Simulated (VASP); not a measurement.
All values below come from LDA (Ceperley-Alder, Perdew-Zunger), VASP's LDA PAW potentials (set 64) (plane waves; VASP 6.6.1).

VASP input:

File POSCAR:
```
GaN
1
    3.0938197088     0.0000000000     0.0000000000
    0.0000000000     3.0938197088     0.0000000000
    0.0000000000     0.0000000000     4.5546567748
Ga N
2 2
Direct
  0.0000000000   0.0000000000   0.0000000000
  0.5000000000   0.5000000000   0.5000000000
  0.5000000000   0.0000000000   0.2500000000
  0.0000000000   0.5000000000   0.7500000000
```

### KPOINTS
```
Automatic mesh
0
Gamma
7 7 5
0 0 0
```

**INCAR**
```
ENCUT = 620   # plane-wave cut-off (eV)
EDIFF = 1E-6   # SCF stop (eV)
NSW = 30
SYSTEM = GaN
IBRION = 2   # conjugate gradients
LWAVE = .FALSE.
LASPH = .TRUE.
ISIF = 3
LREAL = .FALSE.   # projection in real space or not
LATTICE_CONSTRAINTS = .FALSE. .FALSE. .TRUE.
ISMEAR = 0   # Gaussian
LCHARG = .FALSE.
SIGMA = 0.05
PREC = Accurate
LMAXMIX = 4
EDIFFG = -0.01   # ionic stop
NELM = 100   # most electronic steps
ALGO = Normal   # blocked Davidson
```

POTCAR, in this order: Ga_d N (LDA.64 set). Program: vasp_std.

Output of the run:

OSZICAR:
```
       N       E                     dE             d eps       ncg     rms          rms(c)
DAV:   1     0.282757644253E+03    0.28276E+03   -0.20838E+04  1500   0.337E+03
DAV:   2     0.363536632507E+01   -0.27912E+03   -0.27180E+03  1438   0.556E+02
DAV:   3    -0.307596804463E+02   -0.34395E+02   -0.34137E+02  1518   0.158E+02
DAV:   4    -0.320473436715E+02   -0.12877E+01   -0.12843E+01  1802   0.320E+01
DAV:   5    -0.320734890811E+02   -0.26145E-01   -0.26135E-01  1498   0.397E+00    0.108E+01
DAV:   6    -0.278685207729E+02    0.42050E+01   -0.15303E+01  2400   0.609E+01    0.316E+00
DAV:   7    -0.279182951961E+02   -0.49774E-01   -0.15791E+00  1392   0.992E+00    0.258E+00
DAV:   8    -0.278802251263E+02    0.38070E-01   -0.31865E-01  2274   0.792E+00    0.962E-01
DAV:   9    -0.278568862220E+02    0.23339E-01   -0.11552E-01  2262   0.583E+00    0.285E-01
DAV:  10    -0.278578633160E+02   -0.97709E-03   -0.57218E-03  1656   0.835E-01    0.101E-01
DAV:  11    -0.278574965889E+02    0.36673E-03   -0.18966E-03  2108   0.851E-01    0.103E-02
DAV:  12    -0.278575193216E+02   -0.22733E-04   -0.22376E-04  1422   0.115E-01    0.156E-02
DAV:  13    -0.278575129088E+02    0.64128E-05   -0.32287E-05  1950   0.833E-02    0.300E-03
DAV:  14    -0.278575133823E+02   -0.47345E-06   -0.59800E-06  1428   0.199E-02
   1 F= -.27857513E+02 E0= -.27857513E+02  d E =-.278575E+02
```

File OUTCAR:
```
------------------------ aborting loop because EDIFF is reached ----------------------------------------
  FORCE on cell =-STRESS in cart. coord.  units (eV):
  Direction    XX          YY          ZZ          XY          YZ          ZX
  --------------------------------------------------------------------------------------
  Total        1.5665913      1.5665913      0.0238355      0.0000000      0.0000000     -0.0000000
  in kB       57.5732336     57.5732336      0.8759681      0.0000000      0.0000000     -0.0000000
  external PRESSURE =      38.6741451 kB  Pullay stress =       0.0000000 kB
  volume of cell :       43.60
      direct lattice vectors                 reciprocal lattice vectors
     3.093819709  0.000000000  0.000000000     0.323225040  0.000000000  0.000000000
     0.000000000  3.093819709  0.000000000     0.000000000  0.323225040  0.000000000
     0.000000000  0.000000000  4.554656775     0.000000000  0.000000000  0.219555512
  FREE ENERGIE OF THE ION-ELECTRON SYSTEM (eV)
  ---------------------------------------------------
  free  energy   TOTEN  =       -27.8575133823 eV

  energy  without entropy=      -27.8575133823  energy(sigma->0) =      -27.85751338

 reached required accuracy - stopping structural energy minimisation
```
(Selected blocks of OUTCAR.)

The compound is GaN in the zinc blende structure, a metastable form; wurtzite is the usual one. This cell is a film held at an in-plane strain of -2 % and -2 %.
